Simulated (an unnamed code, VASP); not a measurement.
## H4C9 (armchair C ribbon N=9 H2 edges) in two plane-wave programs

Wanted: the spread between two codes on one cell, functional and k mesh. Of the first pair: The structure shown is the start of the unnamed-code relaxation below; VASP solves that cell, so the two are compared at the walk's first step.

Main program and level: unnamed code; plane waves, with VASP 6.6.1 beside it; PBE.

### Step 1. The starting structure

The cell holds 26 atoms: 18 C and 8 H. Cell: a = 17.981 Å, b = 8.760 Å, c = 4.260 Å, α = 90.0°, β = 90.0°, γ = 90.0°. Vacuum lies along a and b. The structure's axis is c.

### Step 2. The unnamed code: relaxation, PBE

The unnamed code runs on its default PAW (the set named soft_2) files.

The two programs are compared at the cell with which this relaxation starts, whose forces are those of its first step.

File input.yaml:

```yaml
crystal:
  lattice:
    - [17.981, 0.0, 0.0]
    - [0.0, 8.76, 0.0]
    - [0.0, 0.0, 4.26]
  atoms:
    - { symbol: C, position: [0.226437727, 0.5, 0.0] }
    - { symbol: C, position: [0.363221674, 0.5, 0.0] }
    - { symbol: C, position: [0.50000562, 0.5, 0.0] }
    - { symbol: C, position: [0.636789567, 0.5, 0.0] }
    - { symbol: C, position: [0.773573514, 0.5, 0.0] }
    - { symbol: C, position: [0.226437727, 0.5, 0.333333333] }
    - { symbol: C, position: [0.363221674, 0.5, 0.333333333] }
    - { symbol: C, position: [0.50000562, 0.5, 0.333333333] }
    - { symbol: C, position: [0.636789567, 0.5, 0.333333333] }
    - { symbol: C, position: [0.773573514, 0.5, 0.333333333] }
    - { symbol: H, position: [0.194649908, 0.600456621, 0.410798122] }
    - { symbol: H, position: [0.194649908, 0.399543379, 0.410798122] }
    - { symbol: H, position: [0.805361333, 0.600456621, 0.410798122] }
    - { symbol: H, position: [0.805361333, 0.399543379, 0.410798122] }
    - { symbol: C, position: [0.2948297, 0.5, 0.5] }
    - { symbol: C, position: [0.431613647, 0.5, 0.5] }
    - { symbol: C, position: [0.568397594, 0.5, 0.5] }
    - { symbol: C, position: [0.705181541, 0.5, 0.5] }
    - { symbol: C, position: [0.2948297, 0.5, 0.833333333] }
    - { symbol: C, position: [0.431613647, 0.5, 0.833333333] }
    - { symbol: C, position: [0.568397594, 0.5, 0.833333333] }
    - { symbol: C, position: [0.705181541, 0.5, 0.833333333] }
    - { symbol: H, position: [0.194649908, 0.600456621, 0.922535211] }
    - { symbol: H, position: [0.194649908, 0.399543379, 0.922535211] }
    - { symbol: H, position: [0.805361333, 0.600456621, 0.922535211] }
    - { symbol: H, position: [0.805361333, 0.399543379, 0.922535211] }
kpoints:
  mp_grid: { grid: [1, 1, 19] }
scf:
  occupations: { method: fermi_dirac, width: 0.05 }
hamiltonian:
  xc: pbe
relax:
  cell: { fix: [a, b, alpha, beta, gamma] }
  max_steps: 60
```

The run is started by

```sh
dft run input.yaml --threads 8 --pin off --max-ram 16384MiB --backend cpu --events-out ev --progress --plain --runs-dir out
```

Numbers of over 12 decimals in the logs are rounded to 6 here.

The log of the run:

```text
Engine: dft, x86_64-unknown-linux-gnu
Pseudopotentials: kind: paw
Pseudopotential: C, paw, valence charge 4, recommended cutoff 420 eV (normal), C.paw
Pseudopotential: H, paw, valence charge 1, recommended cutoff 420 eV (normal), H.paw
Functional definition: PBE
  parameter kappa = 0.804
  parameter beta = 0.066725
  exchange = pbe_x(kappa = kappa, mu = beta*pi^2/3)
  correlation = pbe_c(beta = beta)
Crystal: 26 atoms, lattice volume = 671.008 Å³
Basis set: ecut = 420 eV, 13095 PW (Γ), exchange–correlation on 250×120×60 points (8 copies of the dense FFT grid, shifted against one another)
Bands: 66, of which v1, the nominal top of the filled ones, is band 40 counted from 1 (39 counted from 0)
Symmetry: 8 space group operations
Space group: Pmmm (ITA 47), of the structure as read, at distance tolerance 8.8e-5 Å
k-points: 10 of 19
Non-local potential: C, projectors of the file, l = 0: 2, l = 1: 2, l = 2: 1
Non-local potential: H, projectors of the file, l = 0: 2, l = 1: 1
PAW form: soft (Blöchl's): semilocal exchange-correlation on the pseudo side does not see the compensation charge
PAW one-centre angular grid: C, 110 points (default); XC on 64 Gauss nodes
PAW one-centre angular grid: H, 110 points (default); XC on 64 Gauss nodes
Initial density: superposition of atomic densities (neutral atoms: chi_scale 0, normalization atom), corrected by the library's trained network
Initial wavefunctions: pseudopotential atomic-orbital guess
Functional: x = pbe(κ = 0.804, μ = 0.219515), c = pbe(β = 0.066725)
SCF iter   1: F=—  HF=-4643.516658 eV  |F-HF|=—  |Δ(HF+E_count)|=         —  Δρ=3.57e-3  dr2=3.14e-1  ethr=1.77e-3  ⟨swp⟩=8.5  Hψ=3739  notcnv=0  defer=142
preconditioner: auto → Resta (q_TF=auto, 1.914 Å⁻¹)  ε∞=1.8  [insulator: Δε(μ)=1.441 eV  Ē_g=14.404 eV  σ=0.050 eV  W_gap=1.00  n_scr=80 (ndim 8)  ℏωp=12.8 eV  f_vac=0.649  D(μ)=0.00/eV (n_scr^D=0)  ε∞_Penn≈1.8  vacuum switching on, ρ_ref=1.5e-2 e/Å³]
SCF iter   2: F=—  HF=-4643.420551 eV  |F-HF|=—  |Δ(HF+E_count)|=   9.61e-2  Δρ=2.33e-3  dr2=5.16e-2  ethr=3.92e-4  ⟨swp⟩=2.7  Hψ=1030  notcnv=0  defer=184
SCF iter   3: F=—  HF=-4643.414206 eV  |F-HF|=—  |Δ(HF+E_count)|=   6.35e-3  Δρ=1.16e-3  dr2=1.79e-2  ethr=6.45e-5  ⟨swp⟩=2.1  Hψ=828  notcnv=0  defer=184
SCF iter   4: F=—  HF=-4643.413040 eV  |F-HF|=—  |Δ(HF+E_count)|=   1.17e-3  Δρ=4.80e-4  dr2=3.04e-3  ethr=2.24e-5  ⟨swp⟩=2.0  Hψ=817  notcnv=0  defer=184
SCF iter   5: F=—  HF=-4643.413091 eV  |F-HF|=—  |Δ(HF+E_count)|=   5.10e-5  Δρ=1.35e-4  dr2=1.43e-4  ethr=3.80e-6  ⟨swp⟩=2.3  Hψ=972  notcnv=0  defer=185
SCF iter   6: F=—  HF=-4643.413117 eV  |F-HF|=—  |Δ(HF+E_count)|=   2.65e-5  Δρ=4.83e-5  dr2=1.52e-5  ethr=1.79e-7  ⟨swp⟩=2.0  Hψ=864  notcnv=0  defer=185
SCF iter   7: F=—  HF=-4643.412984 eV  |F-HF|=—  |Δ(HF+E_count)|=   1.33e-4  Δρ=1.45e-5  dr2=7.62e-7  ethr=1.90e-8  ⟨swp⟩=2.0  Hψ=886  notcnv=0  defer=185
SCF iter   8: F=-4643.412985 eV  HF=-4643.412985 eV  |F-HF|=1.63e-8  |Δ(HF+E_count)|=   1.15e-6  Δρ=3.78e-6  dr2=8.07e-8  ethr=1.25e-10  ⟨swp⟩=5.0  Hψ=2211  notcnv=0
SCF 1 converged in 8 iterations: F = -4643.412985 eV  dr2 = 8.07e-8
  greatest PAW one-centre occupation: 0.675 electrons in one spin orbital (limit 2), on the C atom at site 21 (counted from 0), in its partial waves of l = 0
relax step   1: F+E_penalty+E_count = -4643.41298521 eV  Δ(F+E_penalty+E_count) = +0.000e0 eV  max|allowed force component| = 2.651e0 eV/Å  Δτ_max = 0.0000 Å  P = +2.845 GPa  Ω = 671.008 Å³  fix = [a, b, alpha, beta, gamma]  reactions: a +4.127, b -0.122 GPa  (8 SCF iters, dr2 threshold 1.00e-7 eV, accepted)
[...]
relax step   6: F+E_penalty+E_count = -4644.48113543 eV  Δ(F+E_penalty+E_count) = -5.673e-6 eV  max|allowed force component| = 6.137e-3 eV/Å  Δτ_max = 0.0006 Å  P = -0.008 GPa  Ω = 677.496 Å³  energy of the carried Pulay correction = -6.131e-3 eV  fix = [a, b, alpha, beta, gamma]  reactions: a -0.011, b -0.011 GPa  (5 SCF iters, dr2 threshold 1.49e-8 eV, accepted)
[...]
relax step   7: F+E_penalty+E_count = -4644.48762633 eV  Δ(F+E_penalty+E_count) = -6.491e-3 eV  max|allowed force component| = 5.437e-3 eV/Å  Δτ_max = 0.0000 Å  P = +0.009 GPa  Ω = 677.496 Å³  fix = [a, b, alpha, beta, gamma]  reactions: a -0.001, b +0.004 GPa  stress off target by 2.47e-2 GPa on what of the cell is left free  SCF on the basis re-selected at this cell (its energy is not comparable with the rows above)  (6 SCF iters)
basis re-selected at this cell: Δ(F+E_penalty+E_count) = -6.491e-3 eV, ΔP = +0.017 GPa vs the last step (what re-selecting the basis moved, of the pressure what is left beyond the Pulay correction that the steps carried, after the strain that the cell walked since its last selection, with what the two solves' SCF thresholds leave and, on support functions, any second-order correction that the steps lacked; it is no m [...]
SCF converged after 6 iterations
Free energy (F): -4644.487626 eV
Harris-Foulkes:  -4644.487626 eV  (|F-HF|=5.92e-9)
Internal energy: -4644.487626 eV  (E = F + TS)
E sigma→0 (E₀):  -4644.487626 eV
Entropy (-TS):   -0.000000 eV (-0.000 meV/atom)
Fermi energy:    -0.645226 eV
--- Per-component energies (eV) ---
  E_band       = -772.503836
  E_kinetic    = 1748.348234
  E_local      = -15595.849682  (includes V_loc(G=0)·N_el)
  E_nonlocal   = 502.462187
  E_hartree    = 6931.908028
  E_xc         = -936.750690
  E_vxc        = -1163.437497  (∫ρ·V_xc dr)
  E_paw        = -1792.493311  (= ΣΔE_a)
  E_vpaw       = -127.832422  (= ΣTr[D̂ρ^β])
  E_aug_tail   = -0.010838  (compensation charges beyond the density's cutoff)
  E_ewald      = 4497.898444
  E_smearing   = -0.000000  (= −TS)
  E_closure    = 0.000000  (closes the sum)
  Σ components = -4644.487626   (vs F -4644.487626, Δ=0.00e0)
--- Forces (eV/Å), atoms counted from 1 ---
  atom   1  C     -0.00212838     0.00000000    -0.00022193
  atom   2  C     -0.00279343    -0.00000000     0.00349159
  atom   3  C     -0.00000000    -0.00000000     0.00205353
  atom   4  C      0.00279343    -0.00000000     0.00349159
  atom   5  C      0.00212838     0.00000000    -0.00022193
  atom   6  C     -0.00212838    -0.00000000     0.00022193
  atom   7  C     -0.00279343     0.00000000    -0.00349159
  atom   8  C      0.00000000     0.00000000    -0.00205353
  atom   9  C      0.00279343     0.00000000    -0.00349159
  atom  10  C      0.00212838    -0.00000000     0.00022193
  atom  11  H      0.00066725    -0.00063605     0.00024365
  atom  12  H      0.00066725     0.00063605     0.00024365
  atom  13  H     -0.00066725    -0.00063605     0.00024365
  atom  14  H     -0.00066725     0.00063605     0.00024365
  atom  15  C      0.00213217     0.00000000    -0.00030664
  atom  16  C      0.00183755    -0.00000000     0.00543748
  atom  17  C     -0.00183755    -0.00000000     0.00543748
  atom  18  C     -0.00213217     0.00000000    -0.00030664
  atom  19  C      0.00213217    -0.00000000     0.00030664
  atom  20  C      0.00183755     0.00000000    -0.00543748
  atom  21  C     -0.00183755     0.00000000    -0.00543748
  atom  22  C     -0.00213217    -0.00000000     0.00030664
  atom  23  H      0.00066725    -0.00063605    -0.00024365
  atom  24  H      0.00066725     0.00063605    -0.00024365
  atom  25  H     -0.00066725    -0.00063605    -0.00024365
  atom  26  H     -0.00066725     0.00063605    -0.00024365
  max |Σ_I F_I| component: 1.84e-18 eV/Å
--- Stress (GPa, compression-positive) ---
       -0.001380       0.000000      -0.000000
        0.000000       0.003558      -0.000000
       -0.000000      -0.000000       0.024667
  P = ⅓ Tr σ = 0.0089 GPa (0.089 kbar)
--- Relaxed structure (6 steps of the walk, 6 accepted, 1 SCFs on fresh bases) ---
  F+E_penalty+E_count = -4644.48762633 eV   max|allowed force component| = 5.437e-3 eV/Å   (the final SCF, on the basis selected at the relaxed cell)
  cell:  # Å, volume = 677.4958 Å³
    - [17.981, 0, 0]
    - [0, 8.76, 0]
    - [0, 0, 4.301190]
  atoms:
    - { symbol: C, position: [0.221075, 0.500000, -0.010900] }
    - { symbol: C, position: [0.362869, 0.500000, -0.0012307] }
    - { symbol: C, position: [0.500000, 0.500000, 0.00131547] }
    - { symbol: C, position: [0.637131, 0.500000, -0.0012307] }
    - { symbol: C, position: [0.778925, 0.500000, -0.010900] }
    - { symbol: C, position: [0.221075, 0.500000, 0.344233] }
    - { symbol: C, position: [0.362869, 0.500000, 0.334564] }
    - { symbol: C, position: [0.500000, 0.500000, 0.332018] }
    - { symbol: C, position: [0.637131, 0.500000, 0.334564] }
    - { symbol: C, position: [0.778925, 0.500000, 0.344233] }
    - { symbol: H, position: [0.189060, 0.599147, 0.427835] }
    - { symbol: H, position: [0.189060, 0.400853, 0.427835] }
    - { symbol: H, position: [0.810940, 0.599147, 0.427835] }
    - { symbol: H, position: [0.810940, 0.400853, 0.427835] }
    - { symbol: C, position: [0.295270, 0.500000, 0.505083] }
    - { symbol: C, position: [0.431258, 0.500000, 0.499915] }
    - { symbol: C, position: [0.568742, 0.500000, 0.499915] }
    - { symbol: C, position: [0.704730, 0.500000, 0.505083] }
    - { symbol: C, position: [0.295270, 0.500000, 0.828250] }
    - { symbol: C, position: [0.431258, 0.500000, 0.833418] }
    - { symbol: C, position: [0.568742, 0.500000, 0.833418] }
    - { symbol: C, position: [0.704730, 0.500000, 0.828250] }
    - { symbol: H, position: [0.189060, 0.599147, 0.905498] }
    - { symbol: H, position: [0.189060, 0.400853, 0.905498] }
    - { symbol: H, position: [0.810940, 0.599147, 0.905498] }
    - { symbol: H, position: [0.810940, 0.400853, 0.905498] }
```

Elapsed: 70 s, on 8 threads of Intel Xeon at 2.50GHz (Skylake/Cascade Lake), shared host; peak memory 2.3 GiB.

(Part 1 of 3 ends here.)

[Lines on the potential files, build, host, timing and source positions are cut from VASP's logs without a mark.]

[Logs are printed without paths, hosts, clocks, repeated set-up lines and the standing remarks that a program may print on its own settings, such as how far it seeks lower states.]

[Hosts, paths, dates, database ids (printed as entryN), source tags and the programs' standing remarks are cut or masked in the printed files.]

[VASP runs that did not converge can be left out without a line of their own.]
